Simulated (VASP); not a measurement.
Consider the following.

```xyz
2
Lattice="0.0000 2.4974 2.4974 2.4974 0.0000 2.4974 2.4974 2.4974 0.0000" Properties=species:S:1:pos:R:3 pbc="T T T"
Eu     0.0000     0.0000     0.0000
O      2.4974     2.4974     2.4974
```

Calculation: MS2 meta-GGA, VASP's PBE PAW potentials (set 64) (plane waves; VASP 6.6.1). Settings: 520 eV cut-off, 9×9×9 Γ-centred mesh, Gaussian smearing of 0.050 eV, potentials Eu_2 O.

The 4f electrons are frozen in the core of the lanthanide potential, so 4f levels, which can set the real gap, and their magnetism are missing.

Problem. Give the stress tensor in GPa (positive for a compressed cell).

Solution. 
```
-6.46   0.00   0.00
 0.00  -6.46   0.00
 0.00   0.00  -6.46
```
The pressure is its mean diagonal, -6.46 GPa.

The compound is EuO in the rock salt structure. This cell is one point of a volume scan, at 1.06 of the reference volume.
